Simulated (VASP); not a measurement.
# Hf (Hafnium): structure and properties in VASP, part 3 of 4

What structure does Hf (Hafnium) take at this level, and what are its properties? The start is a cell from a database of measured crystal structures.

VASP 6.6.1; LDA; plane waves and PAW (Hf_pv).

So far. Step 4 (Single point with fields (LDA)): In this run the pressure is -0.01 GPa, small enough to go on. Step 5 (Bands along the symmetry lines (LDA)): There is no gap at this level. The relaxed cell has a = 3.117, c = 4.958 Å (conventional setting).

### 6. Total and projected DOS (LDA)

Here the states are counted by energy and projected on the atoms. The mesh is finer than in the run before.

File INCAR:

```
SYSTEM = Hf
PREC = Accurate
ENCUT = 400
EDIFF = 1E-06
NELM = 100
ISMEAR = -5
SIGMA = 0.2
LREAL = .FALSE.
ALGO = Normal
GGA = CA
NBANDS = 22
LASPH = .TRUE.
LORBIT = 11
LWAVE = .FALSE.
LCHARG = .FALSE.
KPAR = 2
NEDOS = 2001
```

File POSCAR:

```
Hf
1.0
    3.1171552858      0.0000000000      0.0000000000
   -1.5585776429      2.6995356651      0.0000000000
    0.0000000000      0.0000000000      4.9580244061
Hf
2
Direct
    0.3333333333      0.6666666667      0.2500000000
    0.6666666667      0.3333333333      0.7500000000
```

File KPOINTS:

```
Automatic mesh
0
Gamma
12 12 7
0 0 0
```

Potentials, in the order of the species: Hf_pv (LDA family, release 64).

The run is started by

```sh
mpirun -np 2 vasp_std
```

The log of the run:

```text
[... set-up lines as in an earlier step ...]
 entering main loop
       N       E                     dE             d eps       ncg     rms          rms(c)
DAV:   1     0.542759431864E+02    0.54276E+02   -0.92837E+03  3368   0.717E+02
DAV:   2    -0.199913478163E+02   -0.74267E+02   -0.71350E+02  4048   0.202E+02
DAV:   3    -0.220807742295E+02   -0.20894E+01   -0.20778E+01  4246   0.238E+01
DAV:   4    -0.220924970362E+02   -0.11723E-01   -0.11717E-01  3962   0.213E+00
DAV:   5    -0.220925898468E+02   -0.92811E-04   -0.92580E-04  4280   0.166E-01    0.680E+01
DAV:   6    -0.215790177092E+02    0.51357E+00   -0.34625E-01  4118   0.321E+00    0.401E+01
DAV:   7    -0.213964582299E+02    0.18256E+00   -0.62130E-01  4076   0.402E+00    0.189E+00
DAV:   8    -0.213885378972E+02    0.79203E-02   -0.46125E-02  3782   0.115E+00    0.188E-01
DAV:   9    -0.213886421566E+02   -0.10426E-03   -0.12190E-03  4114   0.191E-01    0.112E-01
DAV:  10    -0.213886329621E+02    0.91945E-05   -0.43041E-05  3820   0.365E-02    0.876E-02
DAV:  11    -0.213886302563E+02    0.27058E-05   -0.33695E-06  4016   0.105E-02    0.115E-02
DAV:  12    -0.213886302080E+02    0.48312E-07   -0.13373E-07  2380   0.226E-03
   1 F= -.21388630E+02 E0= -.21388630E+02  d E =0.000000E+00
 -----------------------------------------------------------------------------
|                                                                             |
|           W    W    AA    RRRRR   N    N  II  N    N   GGGG   !!!           |
|           W    W   A  A   R    R  NN   N  II  NN   N  G    G  !!!           |
|           W    W  A    A  R    R  N N  N  II  N N  N  G       !!!           |
|           W WW W  AAAAAA  RRRRR   N  N N  II  N  N N  G  GGG   !            |
|           WW  WW  A    A  R   R   N   NN  II  N   NN  G    G                |
|           W    W  A    A  R    R  N    N  II  N    N   GGGG   !!!           |
|                                                                             |
|     Tetrahedron method does not include variations of the Fermi             |
|     occupations, so forces and stress will be inaccurate. We suggest        |
|     using a different smearing scheme ISMEAR = 1 or 2 for metals in         |
|     relaxations.                                                            |
|                                                                             |
 -----------------------------------------------------------------------------
```

The job ended after 21 s (2 MPI ranks of AMD EPYC 7R43, shared host; peak memory 0.23 GiB).

OUTCAR, selected parts (step 6):

```text
   k-points           NKPTS =     76   k-points in BZ     NKDIM =     76   number of bands    NBANDS=     22

   NELECT =      20.0000    total number of electrons

 E-fermi :   5.3242

 k-point     1 :       0.0000    0.0000    0.0000
  band No.  band energies     occupation
    ...
      4     -24.5053      2.00000
      5     -24.4985      2.00000
      6     -24.4985      2.00000
      7      -2.2516      2.00000
      8       1.3561      2.00000
      9       6.3184      0.00000
     10       6.4291      0.00000
     11       6.4291      0.00000
     12       6.6659      0.00000
     13       7.3058      0.00000
    ...

  Total       -0.0207185     -0.0207185     -0.1505994      0.0000000      0.0000000      0.0000000
  in kB       -0.7956332     -0.7956332     -5.7833272      0.0000000      0.0000000      0.0000000
  external PRESSURE =      -2.4581979 kB  Pullay stress =       0.0000000 kB

 POSITION                                       TOTAL-FORCE (eV/Angst)
 -----------------------------------------------------------------------------------
     -0.00000      1.79969      1.23951         0.000000      0.000000      0.000000
      1.55858      0.89985      3.71852        -0.000000      0.000000      0.000000
 -----------------------------------------------------------------------------------
    total drift:                               -0.000000      0.000000     -0.000000

  FREE ENERGIE OF THE ION-ELECTRON SYSTEM (eV)
  ---------------------------------------------------
  free  energy   TOTEN  =       -21.3886302080 eV

  energy  without entropy=      -21.3886302080  energy(sigma->0) =      -21.38863021

[... 7 parts as in an earlier step ...]

[... 9 further parts left out ...]
```

With tetrahedra the forces and stress of a metal are not exact derivatives of the energy.

This step gave:

```
irreducible k-points   : 76
Fermi energy           : 5.324 eV
pressure               : -0.2458 GPa
DOS at the Fermi level : 1.530 states/eV/cell
```

The density of states has structure finer than the step of the table below, so its rows give means over 0.5 eV, whole bins alone (the curve runs from -12.0 to 2.48 eV). Peaks (eV: height): total -1.17: 3.14, -0.80: 3.64, 0.25: 3.61, 1.59: 3.35; Hf d -1.17: 1.66, -0.72: 1.91, 0.25: 2.14, 1.59: 2.26; Hf p -1.76: 0.264, -0.80: 0.659, 0.25: 0.531, 1.37: 0.528; Hf s -3.78: 0.345, 0.84: 0.062.

States under -12.0 eV and over 2.5 eV are left out. Table of density of states by energy, zero at the Fermi level; means over each step; values in states/eV/cell:

```
energy (eV)   total     Hf d     Hf p     Hf s
       -8.0       0        0        0        0
       -7.5  0.0223        0   3.8e-4  0.00993
       -7.0   0.103   1.4e-4  0.00404   0.0445
       -6.5   0.162  0.00151   0.0108   0.0672
       -6.0   0.230  0.00443   0.0211   0.0912
       -5.5   0.296   0.0105   0.0338    0.110
       -5.0   0.369   0.0245   0.0480    0.127
       -4.5   0.536   0.0639   0.0719    0.164
       -4.0    1.05    0.253    0.106    0.252
       -3.5    1.38    0.427    0.135    0.271
       -3.0    1.60    0.619    0.153    0.213
       -2.5    1.80    0.833    0.169    0.139
       -2.0    1.43    0.721    0.174   0.0499
       -1.5    1.94     1.04    0.264   0.0301
       -1.0    2.99     1.55    0.522   0.0462
       -0.5    1.45    0.806    0.216   0.0132
        0.0    1.77    0.988    0.312   0.0152
        0.5    3.29     1.96    0.479   0.0449
        1.0    2.93     1.72    0.501   0.0417
        1.5    3.02     1.96    0.409   0.0269
        2.0    1.90     1.32    0.187   0.0128
```

The finer mesh and the other smearing move the Fermi level by -0.04 eV from the 8×8×5 run, a small shift, which tests the Fermi level alone. Of the states within 0.3 eV of the Fermi level, the largest shares in the PAW spheres are Hf d 56 % and Hf p 17 %. The rest lies in smaller channels or between the spheres.

### 7. Vibrations at Γ (LDA)

Zone-centre modes test whether the atoms sit at a minimum within this cell. IBRION = 8 takes the force constants from linear response, which needs tightly converged orbitals.

File INCAR:

```
SYSTEM = Hf
PREC = Accurate
ENCUT = 400
EDIFF = 1E-08
NELM = 100
ISMEAR = 1
SIGMA = 0.2
LREAL = .FALSE.
ALGO = Normal
GGA = CA
NBANDS = 16
LASPH = .TRUE.
LORBIT = 11
LWAVE = .FALSE.
LCHARG = .FALSE.
KPAR = 2
IBRION = 8
ISIF = 2
```

POSCAR is that of step 6.

File KPOINTS:

```
Automatic mesh
0
Gamma
14 14 8
0 0 0
```

The run is started by

```sh
mpirun -np 2 vasp_std
```

The log of the run:

```text
[... set-up lines as in an earlier step ...]
 entering main loop
       N       E                     dE             d eps       ncg     rms          rms(c)
DAV:   1     0.399492577922E+02    0.39949E+02   -0.10177E+04  3896   0.985E+02
DAV:   2    -0.207542947212E+02   -0.60704E+02   -0.59276E+02  5160   0.226E+02
DAV:   3    -0.220848536363E+02   -0.13306E+01   -0.13261E+01  4960   0.239E+01
DAV:   4    -0.220939966299E+02   -0.91430E-02   -0.91394E-02  4880   0.244E+00
DAV:   5    -0.220941036717E+02   -0.10704E-03   -0.10703E-03  4968   0.218E-01    0.681E+01
DAV:   6    -0.215804134160E+02    0.51369E+00   -0.44110E-01  4600   0.441E+00    0.402E+01
DAV:   7    -0.213970478836E+02    0.18337E+00   -0.70974E-01  4688   0.538E+00    0.189E+00
DAV:   8    -0.213883762487E+02    0.86716E-02   -0.43466E-02  4552   0.146E+00    0.377E-01
DAV:   9    -0.213884544799E+02   -0.78231E-04   -0.93637E-04  5160   0.223E-01    0.178E-01
DAV:  10    -0.213884503109E+02    0.41689E-05   -0.41122E-05  4576   0.465E-02    0.181E-01
DAV:  11    -0.213884478757E+02    0.24353E-05   -0.36527E-06  5160   0.124E-02    0.141E-02
DAV:  12    -0.213884478205E+02    0.55206E-07   -0.39903E-07  4656   0.436E-03    0.509E-03
DAV:  13    -0.213884478121E+02    0.83687E-08   -0.16404E-08  3520   0.972E-04
   1 F= -.21388448E+02 E0= -.21390064E+02  d E =0.484888E-02
 Linear response reoptimize wavefunctions to high precision
DAV:   1    -0.213884478123E+02   -0.25148E-09   -0.14190E-09  3360   0.317E-04
DAV:   2    -0.213884478124E+02   -0.32287E-10   -0.19178E-10  2584   0.107E-04
 Linear response DOF=           2
 Linear response progress:
  Degree of freedom:   1/  2
       N       E                     dE             d eps       ncg     rms          rms(c)
RMM:   1    -0.197333396061E+00   -0.19733E+00    0.46117E+00 16487   0.118E+01
RMM:   2    -0.202119938444E+00   -0.47865E-02   -0.37635E-02 24485   0.120E+00    0.604E-01
RMM:   3    -0.201412499800E+00    0.70744E-03   -0.42563E-03 30862   0.254E-01    0.124E-01
RMM:   4    -0.201080989909E+00    0.33151E-03   -0.46331E-04 36387   0.868E-02    0.194E-01
RMM:   5    -0.200765874825E+00    0.31512E-03   -0.37476E-05 34281   0.318E-02    0.412E-02
RMM:   6    -0.200635424496E+00    0.13045E-03   -0.45084E-05 37044   0.166E-02    0.320E-02
RMM:   7    -0.200625550036E+00    0.98745E-05   -0.64514E-05 35031   0.395E-03    0.228E-02
RMM:   8    -0.200624888273E+00    0.66176E-06   -0.38171E-05 34380   0.316E-03    0.104E-02
RMM:   9    -0.200621799156E+00    0.30891E-05   -0.13449E-05 34840   0.959E-04    0.390E-03
RMM:  10    -0.200622056915E+00   -0.25776E-06   -0.75944E-06 37823   0.390E-04    0.145E-03
RMM:  11    -0.200622055300E+00    0.16146E-08   -0.42611E-06 35752   0.143E-04    0.461E-04
RMM:  12    -0.200622100595E+00   -0.45295E-07   -0.22661E-06 35280   0.760E-05    0.169E-04
RMM:  13    -0.200622125176E+00   -0.24580E-07   -0.11713E-06 35779   0.458E-05    0.117E-04
RMM:  14    -0.200622123215E+00    0.19605E-08   -0.62264E-07 33086   0.324E-05    0.243E-05
RMM:  15    -0.200622128106E+00   -0.48913E-08   -0.33212E-07 29436   0.258E-05    0.199E-05
RMM:  16    -0.200622134885E+00   -0.67787E-08   -0.18204E-07 29012   0.227E-05    0.723E-06
RMM:  17    -0.200622135776E+00   -0.89120E-09   -0.99426E-08 23669   0.205E-05    0.280E-06
 first order change of Fermi-energy  -0.49859E-05
 force on displaced ion       1 direction 1 :  -1.853  -0.000   0.000
 Linear response progress:
  Degree of freedom:   2/  2
       N       E                     dE             d eps       ncg     rms          rms(c)
RMM:   1    -0.240491781555E+00   -0.24049E+00    0.49063E+00  5629   0.122E+01
RMM:   2    -0.250580022777E+00   -0.10088E-01   -0.43305E-02  8345   0.123E+00    0.754E-01
RMM:   3    -0.249905627048E+00    0.67440E-03   -0.36450E-03  9701   0.277E-01    0.209E-01
RMM:   4    -0.249689444863E+00    0.21618E-03   -0.73352E-05 11608   0.940E-02    0.210E-01
RMM:   5    -0.249475927870E+00    0.21352E-03    0.10595E-04 11429   0.405E-02    0.509E-02
RMM:   6    -0.249400610223E+00    0.75318E-04    0.17130E-05  9797   0.182E-02    0.487E-02
RMM:   7    -0.249427392974E+00   -0.26783E-04   -0.71798E-05 10832   0.622E-03    0.183E-02
RMM:   8    -0.249423569335E+00    0.38236E-05    0.20654E-05 11629   0.295E-03    0.348E-03
RMM:   9    -0.249418178056E+00    0.53913E-05    0.68495E-07 11774   0.161E-03    0.220E-03
RMM:  10    -0.249417897913E+00    0.28014E-06    0.37693E-07 11326   0.551E-04    0.532E-04
RMM:  11    -0.249417886166E+00    0.11747E-07    0.74216E-07 11941   0.232E-04    0.159E-04
RMM:  12    -0.249418031212E+00   -0.14505E-06   -0.13799E-06 12110   0.886E-05    0.541E-05
RMM:  13    -0.249418045126E+00   -0.13914E-07   -0.17085E-06 11559   0.537E-05    0.339E-05
RMM:  14    -0.249418053846E+00   -0.87200E-08   -0.16239E-06 12069   0.375E-05    0.161E-05
RMM:  15    -0.249418106364E+00   -0.52518E-07   -0.21138E-06 11371   0.295E-05    0.525E-06
RMM:  16    -0.249418071024E+00    0.35340E-07   -0.17307E-06  8826   0.257E-05    0.352E-06
RMM:  17    -0.249418091189E+00   -0.20165E-07   -0.18853E-06  7766   0.241E-05    0.336E-06
RMM:  18    -0.249418080013E+00    0.11176E-07   -0.17847E-06  7430   0.232E-05    0.256E-06
RMM:  19    -0.249418086205E+00   -0.61924E-08   -0.18361E-06  7445   0.229E-05    0.125E-06
RMM:  20    -0.249418080997E+00    0.52083E-08   -0.18113E-06  7522   0.225E-05    0.699E-07
RMM:  21    -0.249418081398E+00   -0.40150E-09   -0.17930E-06  6282   0.223E-05    0.698E-07
RMM:  22    -0.249418082823E+00   -0.14245E-08   -0.18243E-06  6009   0.222E-05    0.608E-07
RMM:  23    -0.249418083023E+00   -0.19999E-09   -0.18017E-06  5731   0.221E-05    0.315E-07
RMM:  24    -0.249418084176E+00   -0.11537E-08   -0.18316E-06  5524   0.220E-05    0.372E-07
RMM:  25    -0.249418084274E+00   -0.97652E-10   -0.18157E-06  5314   0.220E-05    0.168E-07
RMM:  26    -0.249418084729E+00   -0.45533E-09   -0.18366E-06  5123   0.220E-05    0.325E-07
RMM:  27    -0.249418084589E+00    0.14047E-09   -0.18190E-06  4984   0.220E-05    0.172E-07
RMM:  28    -0.249418085359E+00   -0.77025E-09   -0.18442E-06  4830   0.220E-05    0.303E-07
RMM:  29    -0.249418085290E+00    0.68868E-10   -0.18251E-06  4750   0.220E-05    0.182E-07
RMM:  30    -0.249418085644E+00   -0.35316E-09   -0.18466E-06  4688   0.220E-05    0.289E-07
[...]
RMM:  35    -0.249418087507E+00   -0.81577E-09   -0.18572E-06  4384   0.220E-05    0.195E-07
RMM:  36    -0.249418086876E+00    0.63108E-09   -0.18644E-06  4317   0.220E-05    0.270E-07
RMM:  37    -0.249418087912E+00   -0.10354E-08   -0.18654E-06  4284   0.220E-05    0.198E-07
RMM:  38    -0.249418087243E+00    0.66816E-09   -0.18690E-06  4249   0.220E-05    0.265E-07
RMM:  39    -0.249418088501E+00   -0.12574E-08   -0.18706E-06  4228   0.220E-05    0.202E-07
RMM:  40    -0.249418087429E+00    0.10716E-08   -0.18715E-06  4183   0.220E-05    0.259E-07
RMM:  41    -0.249418088988E+00   -0.15590E-08   -0.18776E-06  4126   0.220E-05    0.204E-07
RMM:  42    -0.249418087437E+00    0.15513E-08   -0.18703E-06  4082   0.220E-05    0.255E-07
RMM:  43    -0.249418089101E+00   -0.16639E-08   -0.18808E-06  4037   0.220E-05    0.207E-07
RMM:  44    -0.249418087469E+00    0.16323E-08   -0.18704E-06  4011   0.220E-05    0.249E-07
RMM:  45    -0.249418089562E+00   -0.20937E-08   -0.18826E-06  3998   0.220E-05    0.210E-07
RMM:  46    -0.249418087344E+00    0.22182E-08   -0.18657E-06  3937   0.220E-05    0.245E-07
 first order change of Fermi-energy  -0.16128E-03
 force on displaced ion       1 direction 3 :  -0.000   0.000  -3.797
 Linear response finished
```

Wall time 6 min (2 MPI ranks); peak memory 0.91 GiB.

From OUTCAR (step 7):

```text
   k-points           NKPTS =    120   k-points in BZ     NKDIM =    120   number of bands    NBANDS=     16

   NELECT =      20.0000    total number of electrons

  Total        0.0061642      0.0061642     -0.1350713      0.0000000      0.0000000      0.0000000
  in kB        0.2367197      0.2367197     -5.1870165      0.0000000      0.0000000      0.0000000
  external PRESSURE =      -1.5711923 kB  Pullay stress =       0.0000000 kB

 Eigenvectors and eigenvalues of the dynamical matrix
 ----------------------------------------------------

   1 f  =    3.224421 THz    20.259634 2PiTHz  107.555105 cm-1    13.335128 meV
             X         Y         Z           dx          dy          dz
     -0.000000  1.799690  1.239506    -0.000000   -0.000000   -0.707107
      1.558578  0.899845  3.718518     0.000000    0.000000    0.707107

   2 f  =    2.252445 THz    14.152528 2PiTHz   75.133470 cm-1     9.315359 meV
             X         Y         Z           dx          dy          dz
     -0.000000  1.799690  1.239506     0.000001    0.707107    0.000000
      1.558578  0.899845  3.718518    -0.000001   -0.707107    0.000000

   3 f  =    2.252445 THz    14.152528 2PiTHz   75.133470 cm-1     9.315359 meV
             X         Y         Z           dx          dy          dz
     -0.000000  1.799690  1.239506     0.707107   -0.000001   -0.000000
      1.558578  0.899845  3.718518    -0.707107    0.000001   -0.000000

   4 f/i=    0.000000 THz     0.000000 2PiTHz    0.000001 cm-1     0.000000 meV
             X         Y         Z           dx          dy          dz
     -0.000000  1.799690  1.239506    -0.407571   -0.564525    0.123277
      1.558578  0.899845  3.718518    -0.407571   -0.564525    0.123277

   5 f/i=    0.000000 THz     0.000000 2PiTHz    0.000001 cm-1     0.000000 meV
             X         Y         Z           dx          dy          dz
     -0.000000  1.799690  1.239506    -0.577485    0.392746   -0.110734
      1.558578  0.899845  3.718518    -0.577485    0.392746   -0.110734

   6 f/i=    0.000000 THz     0.000000 2PiTHz    0.000002 cm-1     0.000000 meV
             X         Y         Z           dx          dy          dz
     -0.000000  1.799690  1.239506     0.019935   -0.164505   -0.687416
      1.558578  0.899845  3.718518     0.019935   -0.164505   -0.687416

 ELASTIC MODULI CONTR FROM IONIC RELAXATION (kBar)
 Direction    XX          YY          ZZ          XY          YZ          ZX
 --------------------------------------------------------------------------------
 XX        -132.3549    132.3549     -0.0000      0.0000      0.0000      0.0000
 YY         132.3549   -132.3549      0.0000     -0.0000      0.0000      0.0000
 ZZ          -0.0000      0.0000     -0.0000      0.0000      0.0000      0.0000
 XY           0.0000     -0.0000      0.0000   -132.3549      0.0000      0.0000
 YZ           0.0000      0.0000      0.0000      0.0000      0.0000      0.0000
 ZX           0.0000      0.0000      0.0000      0.0000      0.0000      0.0000
 --------------------------------------------------------------------------------

[... 8 parts as in an earlier step ...]

[... 3 further parts left out ...]
```

Energies printed during the response cycles are not total energies of the cell.

This step gave:

| Property | Result |
| --- | --- |
| bands | 16 |
| irreducible k-points | 120 |
| pressure of the cell | -0.1571 GPa |
| largest force of the cell | 0 eV/Å |
| Fermi energy | 5.318 eV |

Modes at Γ:

```
mode  frequency (cm⁻¹)  symmetry
   1               0.0  acoustic
   2               0.0  acoustic
   3               0.0  acoustic
   4              75.1       E2g
   5              75.1       E2g
   6             107.6        Bg
```

Displacements in mode 5 (75.1 cm⁻¹), the largest set to 1:
```
Hf1  0.00  1.00  0.00
Hf2  0.00 -1.00  0.00
```

Displacements in mode 6 (107.6 cm⁻¹), the largest set to 1:
```
Hf1  0.00  0.00 -1.00
Hf2  0.00  0.00  1.00
```

The three acoustic modes come out at zero, and all others are real. By the characters of their eigenvectors the optical modes sort into (cm⁻¹) Raman active: E2g 75; silent: Bg 108. B labels carry no number here, since it depends on the setting of the axes. With a centre of inversion no mode is active in both.

[end of part 3 of 4]

[Lines on the potential files, build, host, timing and source positions are cut from VASP's logs without a mark.]

[Logs are printed without paths, hosts, clocks, repeated set-up lines and the standing remarks that a program may print on its own settings, such as how far it seeks lower states.]

[Hosts, paths, dates, database ids (printed as entryN), source tags and the programs' standing remarks are cut or masked in the printed files.]

[A measured line is paired with the nearest computed mode of its activity, which favours agreement.]

[In band tables of VASP the shares of atoms and orbitals are scaled to a sum of 1 inside the atoms' spheres.]
